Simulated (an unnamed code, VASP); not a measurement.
# Cross-check of MoS2 between VASP and the unnamed code, part 2 of 3

One calculation is typed for both programs; each brings its own data sets. How far apart do they land? Of the first pair: The structure shown is the end of the unnamed-code relaxation below.

VASP 6.6.1 and the unnamed code.

So far: Set-up; the unnamed code: relaxation, PBEsol with D3(BJ).

**3. VASP: single point, PBEsol with D3(BJ), relaxed cell, pair 1**

Level of this step: PBEsol with D3(BJ), no spin polarisation; plane waves and PAW (Mo_sv, S) (VASP).

The same cell, functional and mesh now go to VASP, with its own data sets.

Lines of VASP's logs that name or quote its potential files are left out.

The input, INCAR:

```
SYSTEM = MoS2
PREC = Accurate
ENCUT = 400
EDIFF = 1E-06
NELM = 120
ISMEAR = 0
SIGMA = 0.01
LREAL = .FALSE.
ALGO = Normal
GGA = PS
IVDW = 12
NBANDS = 80
LASPH = .TRUE.
LORBIT = 11
LWAVE = .FALSE.
LCHARG = .FALSE.
ISIF = 2
LDIPOL = .TRUE.
IDIPOL = 3
DIPOL = 0.5 0.5 0.276
LVHAR = .TRUE.
GGA_COMPAT = .FALSE.
EFERMI = MIDGAP
NELMDL = -8
KPAR = 4
```

The input, POSCAR:

```
MoS2
1.0
    3.1106072603      0.0000000000      0.0000000000
   -1.5553036302      2.6938649086      0.0000000000
    0.0000000000      0.0000000000     79.2799909600
Mo S
5 10
Direct
    0.3333333333      0.6666666667      0.1280834883
    0.6666666666      0.3333333334      0.2020106873
    0.3333333333      0.6666666667      0.2758577509
    0.6666666666      0.3333333334      0.3497048144
    0.3333333333      0.6666666667      0.4236320135
    0.6666666666      0.3333333334      0.1083441465
    0.6666666666      0.3333333334      0.1478177107
    0.3333333333      0.6666666667      0.1822971715
    0.3333333333      0.6666666667      0.2217236281
    0.6666666666      0.3333333334      0.2561454800
    0.6666666666      0.3333333334      0.2955700218
    0.3333333333      0.6666666667      0.3299918737
    0.3333333333      0.6666666667      0.3694183303
    0.6666666666      0.3333333334      0.4038977910
    0.6666666666      0.3333333334      0.4433713553
```

The input, KPOINTS:

```
Automatic mesh
0
Gamma
9 9 1
0 0 0
```

PAW data sets: Mo_sv and S (PBE family, release 64).

Launch:

```
$ mpirun -np 4 vasp_std
```

Numbers of over 12 decimals in the logs are rounded to 6 here.

Log:

```text
[banner, memory and clock lines left out]
running    4 mpi-ranks, on    1 nodes
 distrk:  each k-point on    1 cores,    4 groups
 distr:  one band on    1 cores,    1 groups

 POSCAR found type information on POSCAR MoS
 POSCAR found :  2 types and      15 ions
|                                                                             |
|               ----> ADVICE to this user running VASP <----                  |
|                                                                             |
|     You enforced a specific xc type in the INCAR file but a different       |
|     [... a line on the potential file left out ...]
|     I HOPE YOU KNOW WHAT YOU ARE DOING!                                     |
|                                                                             |

 LDA part: xc-table for (Slater+PW92), standard interpolation
|                                                                             |
|           W    W    AA    RRRRR   N    N  II  N    N   GGGG   !!!           |
|           W    W   A  A   R    R  NN   N  II  NN   N  G    G  !!!           |
|           W    W  A    A  R    R  N N  N  II  N N  N  G       !!!           |
|           W WW W  AAAAAA  RRRRR   N  N N  II  N  N N  G  GGG   !            |
|           WW  WW  A    A  R   R   N   NN  II  N   NN  G    G                |
|           W    W  A    A  R    R  N    N  II  N    N   GGGG   !!!           |
|                                                                             |
|     One of the lattice vectors is very long (>50 A), but AMIN is rather     |
|     large. This can spoil convergence since charge sloshing might occur     |
|     along the long lattice vector. If problems with convergence are         |
|     observed, try to decrease AMIN to a smaller value (e.g. 0.01).          |
|     Note: This warning only applies if the self-consistency cycle is        |
|     used.                                                                   |
|                                                                             |

 POSCAR, INCAR and KPOINTS ok, starting setup
 FFT: planning ... GRIDC
 FFT: planning ... GRID_SOFT
 FFT: planning ... GRID
 WAVECAR not read
 entering main loop
       N       E                     dE             d eps       ncg     rms          rms(c)
DAV:   1     0.984329856937E+03    0.98433E+03   -0.61691E+04  2496   0.111E+03
DAV:   2    -0.372827714356E+02   -0.10216E+04   -0.99472E+03  2392   0.301E+02
DAV:   3    -0.120497518861E+03   -0.83215E+02   -0.81538E+02  2224   0.772E+01
DAV:   4    -0.123879563130E+03   -0.33820E+01   -0.33530E+01  2552   0.147E+01
DAV:   5    -0.123983001984E+03   -0.10344E+00   -0.10300E+00  2552   0.252E+00
DAV:   6    -0.123986838727E+03   -0.38367E-02   -0.38332E-02  2600   0.477E-01
DAV:   7    -0.123986984116E+03   -0.14539E-03   -0.14526E-03  2552   0.810E-02
DAV:   8    -0.123986990303E+03   -0.61866E-05   -0.61772E-05  2280   0.142E-02    0.603E+01
DAV:   9    -0.118669820526E+03    0.53172E+01   -0.39237E+01  2040   0.231E+01    0.210E+01
DAV:  10    -0.118087947698E+03    0.58187E+00   -0.18366E+01  2048   0.153E+01    0.136E+01
DAV:  11    -0.117015885316E+03    0.10721E+01   -0.41037E+00  2200   0.767E+00    0.508E+00
DAV:  12    -0.117072564534E+03   -0.56679E-01   -0.51671E-01  2424   0.214E+00    0.280E+00
DAV:  13    -0.117022633700E+03    0.49931E-01   -0.19168E-01  2160   0.171E+00    0.723E-01
DAV:  14    -0.117023150779E+03   -0.51708E-03   -0.14555E-02  2464   0.409E-01    0.434E-01
[...]
DAV:  23    -0.117022971853E+03   -0.49319E-04   -0.27733E-06  1616   0.430E-03    0.544E-03
DAV:  24    -0.117022996957E+03   -0.25104E-04   -0.52829E-07  1424   0.184E-03    0.224E-03
DAV:  25    -0.117023010580E+03   -0.13623E-04   -0.12732E-07  1240   0.865E-04    0.162E-03
DAV:  26    -0.117023034287E+03   -0.23707E-04   -0.36322E-07  1360   0.100E-03    0.156E-03
DAV:  27    -0.117023040911E+03   -0.66233E-05   -0.55756E-08  1208   0.563E-04    0.139E-03
DAV:  28    -0.117023044800E+03   -0.38890E-05   -0.18410E-08  1168   0.403E-04    0.892E-04
DAV:  29    -0.117023048634E+03   -0.38346E-05   -0.64086E-08  1248   0.609E-04    0.410E-04
DAV:  30    -0.117023049423E+03   -0.78882E-06    0.63224E-09  1152   0.279E-04
   1 F= -.12257206E+03 E0= -.12257206E+03  d E =0.000000E+00
```

From OUTCAR (step 3):

```text
ion  position               nearest neighbor table
   1  0.333  0.667  0.128-   7 2.38   7 2.38   7 2.38   6 2.38   6 2.38   6 2.38
   2  0.667  0.333  0.202-   9 2.38   9 2.38   9 2.38   8 2.38   8 2.38   8 2.38
   3  0.333  0.667  0.276-  10 2.38  11 2.38  10 2.38  11 2.38  10 2.38  11 2.38
   4  0.667  0.333  0.350-  12 2.38  12 2.38  12 2.38  13 2.38  13 2.38  13 2.38
   5  0.333  0.667  0.424-  14 2.38  14 2.38  14 2.38  15 2.38  15 2.38  15 2.38
   6  0.667  0.333  0.108-   1 2.38   1 2.38   1 2.38
   7  0.667  0.333  0.148-   1 2.38   1 2.38   1 2.38
   8  0.333  0.667  0.182-   2 2.38   2 2.38   2 2.38
   9  0.333  0.667  0.222-   2 2.38   2 2.38   2 2.38
  10  0.667  0.333  0.256-   3 2.38   3 2.38   3 2.38
  11  0.667  0.333  0.296-   3 2.38   3 2.38   3 2.38
  12  0.333  0.667  0.330-   4 2.38   4 2.38   4 2.38
  13  0.333  0.667  0.369-   4 2.38   4 2.38   4 2.38
  14  0.667  0.333  0.404-   5 2.38   5 2.38   5 2.38
  15  0.667  0.333  0.443-   5 2.38   5 2.38   5 2.38

  LATTYP: Found a hexagonal cell.
 ALAT       =     3.1106072603
 C/A-ratio  =    25.4869819060

 Subroutine GETGRP returns: Found 12 space group operations
 (whereof  6 operations were pure point group operations)

The static configuration has the point symmetry C_3v.
 The point group associated with its full space group is D_3h.

 Found     12 irreducible k-points:

   k-points           NKPTS =     12   k-points in BZ     NKDIM =     12   number of bands    NBANDS=     80

   dimension x,y,z NGX =    20 NGY =   20 NGZ =  540
   dimension x,y,z NGXF=    40 NGYF=   40 NGZF= 1080

   ENCUT  =  400.0 eV  29.40 Ry    5.42 a.u.   5.07  5.07129.29*2*pi/ulx,y,z

   NELECT =     130.0000    total number of electrons

 k-points in reciprocal lattice and weights: Automatic mesh
   0.00000000  0.00000000  0.00000000       0.012
   0.11111111  0.00000000  0.00000000       0.074
   0.22222222  0.00000000  0.00000000       0.074
   0.33333333  0.00000000  0.00000000       0.074
   0.44444444  0.00000000  0.00000000       0.074
   0.11111111  0.11111111  0.00000000       0.074
   0.22222222  0.11111111  0.00000000       0.148
   0.33333333  0.11111111  0.00000000       0.148
   0.44444444  0.11111111  0.00000000       0.074
   0.22222222  0.22222222  0.00000000       0.074
   0.33333333  0.22222222  0.00000000       0.148
   0.33333333  0.33333333  0.00000000       0.025

 dipolmoment           0.000000      0.000000      0.000002 electrons x Angstroem

 average (electrostatic) potential at core
       1 -82.0066       2 -82.0092       3 -82.0094       4 -82.0092       5 -82.0066
       6 -92.0692       7 -92.1091       8 -92.1209       9 -92.1208      10 -92.1212
      11 -92.1212      12 -92.1208      13 -92.1209      14 -92.1091      15 -92.0692

 E-fermi :   0.3873

 k-point     1 :       0.0000    0.0000    0.0000
  band No.  band energies     occupation
    ...
     61      -1.3581      2.00000
     62      -0.6288      2.00000
     63      -0.3216      2.00000
     64      -0.1118      2.00000
     65       0.0070      2.00000
     66       2.0879      0.00000
     67       2.0879      0.00000
     68       2.0898      0.00000
     69       2.0898      0.00000
     70       2.1019      0.00000
    ...

 k-point     2 :       0.1111    0.0000    0.0000
  band No.  band energies     occupation
    ...
     61      -1.3296      2.00000
     62      -0.7503      2.00000
     63      -0.5925      2.00000
     64      -0.4984      2.00000
     65      -0.4546      2.00000
     66       1.9028      0.00000
     67       1.9122      0.00000
     68       1.9218      0.00000
     69       1.9287      0.00000
     70       1.9378      0.00000
    ...

 k-point     3 :       0.2222    0.0000    0.0000
  band No.  band energies     occupation
    ...
     61      -1.5749      2.00000
     62      -1.4538      2.00000
     63      -1.4421      2.00000
     64      -1.4229      2.00000
     65      -1.4162      2.00000
     66       1.1693      0.00000
     67       1.2958      0.00000
     68       1.4863      0.00000
     69       1.5688      0.00000
     70       1.6430      0.00000
    ...

 Edisp (eV)   -5.54901

  Total      -0.43520    -0.43520    -0.45977     0.00000     0.00000     0.00000
  in kB      -1.04957    -1.04957    -1.10884     0.00000     0.00000     0.00000
  external pressure =       -1.07 kB  Pullay stress =        0.00 kB

  energy-cutoff  :      400.00
  volume of cell :      664.33
      direct lattice vectors                 reciprocal lattice vectors
     3.110607260  0.000000000  0.000000000     0.321480636  0.185606932  0.000000000
    -1.555303630  2.693864909  0.000000000     0.000000000  0.371213863  0.000000000
     0.000000000  0.000000000 79.279990960     0.000000000  0.000000000  0.012613523

 POSITION                                       TOTAL-FORCE (eV/Angst)
 -----------------------------------------------------------------------------------
     -0.00000      1.79591     10.15446        -0.000000     -0.000000     -0.001069
      1.55530      0.89795     16.01541         0.000000     -0.000000      0.000419
     -0.00000      1.79591     21.87000         0.000000     -0.000000     -0.000000
      1.55530      0.89795     27.72459         0.000000     -0.000000     -0.000419
     -0.00000      1.79591     33.58554        -0.000000     -0.000000      0.001069
      1.55530      0.89795      8.58952         0.000000      0.000000     -0.001867
      1.55530      0.89795     11.71899         0.000000     -0.000000     -0.002610
     -0.00000      1.79591     14.45252        -0.000000      0.000000      0.002432
     -0.00000      1.79591     17.57825        -0.000000      0.000000     -0.002546
      1.55530      0.89795     20.30721        -0.000000      0.000000      0.002227
      1.55530      0.89795     23.43279        -0.000000      0.000000     -0.002227
     -0.00000      1.79591     26.16175        -0.000000      0.000000      0.002546
     -0.00000      1.79591     29.28748         0.000000      0.000000     -0.002432
      1.55530      0.89795     32.02101         0.000000     -0.000000      0.002610
      1.55530      0.89795     35.15048        -0.000000      0.000000      0.001867
 -----------------------------------------------------------------------------------
    total drift:                                0.000004     -0.000002      0.000158

  FREE ENERGIE OF THE ION-ELECTRON SYSTEM (eV)
  ---------------------------------------------------
  free  energy   TOTEN  =      -122.5720625019 eV

  energy  without entropy=     -122.5720625019  energy(sigma->0) =     -122.57206250

 vacuum level on the upper side and lower side of the slab         5.100         5.100

 total charge
# of ion       s       p       d       tot
------------------------------------------
    1        2.304   6.240   4.021  12.566
    2        2.305   6.240   4.027  12.571
    3        2.305   6.240   4.027  12.571
    4        2.305   6.240   4.027  12.571
    5        2.304   6.240   4.021  12.566
    6        1.358   2.333   0.000   3.691
    7        1.361   2.329   0.000   3.690
    8        1.361   2.329   0.000   3.690
    9        1.361   2.329   0.000   3.690
   10        1.361   2.329   0.000   3.690
   11        1.361   2.329   0.000   3.690
   12        1.361   2.329   0.000   3.690
   13        1.361   2.329   0.000   3.690
   14        1.361   2.329   0.000   3.690
   15        1.358   2.333   0.000   3.691
--------------------------------------------------
tot         25.124  54.500  20.123  99.747

[... 3 further parts left out ...]
```

The run ends at a pressure of -0.11 GPa, with forces up to 0.0026 eV/Å.

**4. Side by side**

Known differences besides the potentials themselves: fixed occupations in the unnamed code, narrow Gaussian smearing in VASP; the unnamed code cuts the interaction across the vacuum, VASP repeats the sheet with a dipole correction (LDIPOL); the cutoff is 420 eV in the unnamed code and 400 eV in VASP; the unnamed code makes its cores anew for this functional, VASP keeps those of its PBE data sets. Total energies have different zeros and are not compared.

Compared:

```csv
quantity,unnamed code,VASP,difference
gap on the k mesh (eV),0.742,0.761,-0.019
```

The largest component of a force difference here is 3 meV/Å. A gap on the mesh is an upper bound, since the band edges may lie between its points. Where the cell holds vacuum, a pressure given here is an average over it and none of the material.

**5. The unnamed code: relaxation, PBEsol with D3(BJ)**

The two programs are compared at the cell with which this relaxation starts, whose forces are those of its first step.

The structure compared here is the start of the unnamed-code relaxation; VASP solves that cell, so the two are compared at the walk's first step.

The input, input.yaml:

```yaml
crystal:
  lattice:
    - [3.16, 0.0, 0.0]
    - [-1.58, 2.73664, 0.0]
    - [0.0, 0.0, 43.74]
  atoms:
    - { symbol: Mo, position: [0.333333, 0.666667, 0.218793] }
    - { symbol: S, position: [0.666667, 0.333333, 0.182899] }
    - { symbol: S, position: [0.666667, 0.333333, 0.254687] }
    - { symbol: Mo, position: [0.666667, 0.333333, 0.359396] }
    - { symbol: S, position: [0.333333, 0.666667, 0.323503] }
    - { symbol: S, position: [0.333333, 0.666667, 0.39529] }
    - { symbol: Mo, position: [0.333333, 0.666667, 0.5] }
    - { symbol: S, position: [0.666667, 0.333333, 0.464106] }
    - { symbol: S, position: [0.666667, 0.333333, 0.535894] }
    - { symbol: Mo, position: [0.666667, 0.333333, 0.640604] }
    - { symbol: S, position: [0.333333, 0.666667, 0.60471] }
    - { symbol: S, position: [0.333333, 0.666667, 0.676497] }
    - { symbol: Mo, position: [0.333333, 0.666667, 0.781207] }
    - { symbol: S, position: [0.666667, 0.333333, 0.745313] }
    - { symbol: S, position: [0.666667, 0.333333, 0.817101] }
  periodic: [true, true, false]
kpoints:
  mp_grid: { grid: [9, 9, 1] }
hamiltonian:
  xc: pbesol
  dispersion: d3bj
  pseudopotentials: { kind: paw, paw: { folder: soft_1 }, xc_functional: pbe }
scf:
  occupations: { method: gaussian, width: 0.02 }
output:
  forces: true
  stress: true
  eigenvalues: true
relax:
  adjacent_minimum: "off"
  f_tol: 0.004
  max_steps: 80
  cell: { stress_2d_tol: 0.01 }
```

Launch:

```
$ dft run input.yaml --threads 8 --pin off --max-ram 20480MiB --backend cpu --events-out ev --progress --plain --runs-dir out
```

Log:

```text
[...]
- { symbol: S, position: [0.666667, 0.333333, 0.256146] }
    - { symbol: S, position: [0.666667, 0.333333, 0.295570] }
    - { symbol: Mo, position: [0.666667, 0.333333, 0.349704] }
    - { symbol: S, position: [0.333333, 0.666667, 0.329992] }
    - { symbol: S, position: [0.333333, 0.666667, 0.369417] }
    - { symbol: Mo, position: [0.333333, 0.666667, 0.423631] }
    - { symbol: S, position: [0.666667, 0.333333, 0.403897] }
    - { symbol: S, position: [0.666667, 0.333333, 0.443369] }
[key lines of the parts left out:]
SCF converged after 11 iterations
Free energy (F): -33356.338086 eV
Fermi energy:    -4.735576 eV
P = ½ c Tr σ = -0.0068 N/m
```

It took 2.6 min on 8 threads of Arm Neoverse V1, shared host; peak memory 2.4 GiB.

**6. VASP: single point, PBEsol with D3(BJ), start cell, pair 2**

The same cell, functional, mesh and smearing now go to VASP, with its own data sets.

INCAR, as its differences from that of step 3:

```diff
@@ -6,3 +6,3 @@
 ISMEAR = 0
-SIGMA = 0.01
+SIGMA = 0.02
 LREAL = .FALSE.
```

The input, POSCAR:

```
MoS2
1.0
    3.1600000000      0.0000000000      0.0000000000
   -1.5800000000      2.7366400000      0.0000000000
    0.0000000000      0.0000000000     79.2799910000
Mo S
5 10
Direct
    0.3333333942      0.6666667885      0.1207114920
    0.6666667275      0.3333334552      0.1982843439
    0.3333333942      0.6666667885      0.2758577508
    0.6666667275      0.3333334552      0.3534311577
    0.3333333942      0.6666667885      0.4310040096
    0.6666667275      0.3333334552      0.1009082102
    0.6666667275      0.3333334552      0.1405147612
    0.3333333942      0.6666667885      0.1784816171
    0.3333333942      0.6666667885      0.2180876257
    0.6666667275      0.3333334552      0.2560544690
    0.6666667275      0.3333334552      0.2956610326
    0.3333333942      0.6666667885      0.3336278759
    0.3333333942      0.6666667885      0.3732338844
    0.6666667275      0.3333334552      0.4112007404
    0.6666667275      0.3333334552      0.4508072914
```

KPOINTS is that of step 3.

Launch:

```
$ mpirun -np 4 vasp_std
```

Log:

```text
[banner, memory and clock lines left out]
running    4 mpi-ranks, on    1 nodes
[...]
[... a notice as in an earlier step ...]

 LDA part: xc-table for (Slater+PW92), standard interpolation
 [... a notice as in an earlier step ...]

 POSCAR, INCAR and KPOINTS ok, starting setup
[...]
entering main loop
       N       E                     dE             d eps       ncg     rms          rms(c)
DAV:   1     0.977674969018E+03    0.97767E+03   -0.61377E+04  2480   0.111E+03
DAV:   2    -0.372851593973E+02   -0.10150E+04   -0.98904E+03  2392   0.299E+02
DAV:   3    -0.120989650910E+03   -0.83704E+02   -0.82101E+02  2224   0.772E+01
DAV:   4    -0.124473345834E+03   -0.34837E+01   -0.34558E+01  2544   0.148E+01
[...]
DAV:  28    -0.117172098956E+03   -0.56965E-05   -0.80930E-08  1256   0.608E-04    0.403E-04
DAV:  29    -0.117172100275E+03   -0.13190E-05   -0.15705E-09  1144   0.299E-04    0.290E-04
DAV:  30    -0.117172101020E+03   -0.74495E-06    0.10924E-08  1128   0.160E-04
   1 F= -.12230530E+03 E0= -.12230530E+03  d E =0.000000E+00
```

Hardware: 4 MPI ranks of Intel Xeon Platinum 8488C (Sapphire Rapids), shared host.

Parts of OUTCAR (step 6):

```text
 Edisp (eV)   -5.13320

  Total     -10.11080   -10.11080    -9.78528    -0.00000     0.00000     0.00000
  in kB     -23.62804   -23.62804   -22.86733    -0.00000     0.00000     0.00000
  external pressure =      -23.37 kB  Pullay stress =        0.00 kB

 POSITION                                       TOTAL-FORCE (eV/Angst)
 -----------------------------------------------------------------------------------
     -0.00000      1.82443      9.57001         0.000000      0.000000      0.049057
      1.58000      0.91221     15.71998        -0.000000     -0.000000      0.003134
     -0.00000      1.82443     21.87000         0.000000     -0.000000      0.000000
      1.58000      0.91221     28.02002        -0.000000      0.000000     -0.003134
     -0.00000      1.82443     34.16999         0.000000      0.000000     -0.049057
      1.58000      0.91221      8.00000        -0.000000      0.000000      0.414456
      1.58000      0.91221     11.14001         0.000000      0.000000     -0.310602
     -0.00000      1.82443     14.15002        -0.000000     -0.000000      0.333020
     -0.00000      1.82443     17.28999         0.000000     -0.000000     -0.331303
      1.58000      0.91221     20.30000         0.000000     -0.000000      0.331935
      1.58000      0.91221     23.44000        -0.000000     -0.000000     -0.331935
     -0.00000      1.82443     26.45001         0.000000     -0.000000      0.331303
     -0.00000      1.82443     29.58998        -0.000000     -0.000000     -0.333020
      1.58000      0.91221     32.59999        -0.000000      0.000000      0.310602
      1.58000      0.91221     35.74000        -0.000000     -0.000000     -0.414456
 -----------------------------------------------------------------------------------
    total drift:                                0.000003     -0.004343      0.000139

  FREE ENERGIE OF THE ION-ELECTRON SYSTEM (eV)
  ---------------------------------------------------
  free  energy   TOTEN  =      -122.3052989707 eV

  energy  without entropy=     -122.3052989707  energy(sigma->0) =     -122.30529897

[... 1 part as in an earlier step ...]

[... 2 further parts left out ...]
[key lines of the parts left out:]
E-fermi :   0.1418
```

The run ends at a pressure of -2.34 GPa, with forces up to 0.41 eV/Å.

(Continued in part 3 of 3.)

[Lines on the potential files, build, host, timing and source positions are cut from VASP's logs without a mark.]

[Logs are printed without paths, hosts, clocks, repeated set-up lines and the standing remarks that a program may print on its own settings, such as how far it seeks lower states.]

[Hosts, paths, dates, database ids (printed as entryN), source tags and the programs' standing remarks are cut or masked in the printed files.]

[VASP runs that did not converge can be left out without a line of their own.]
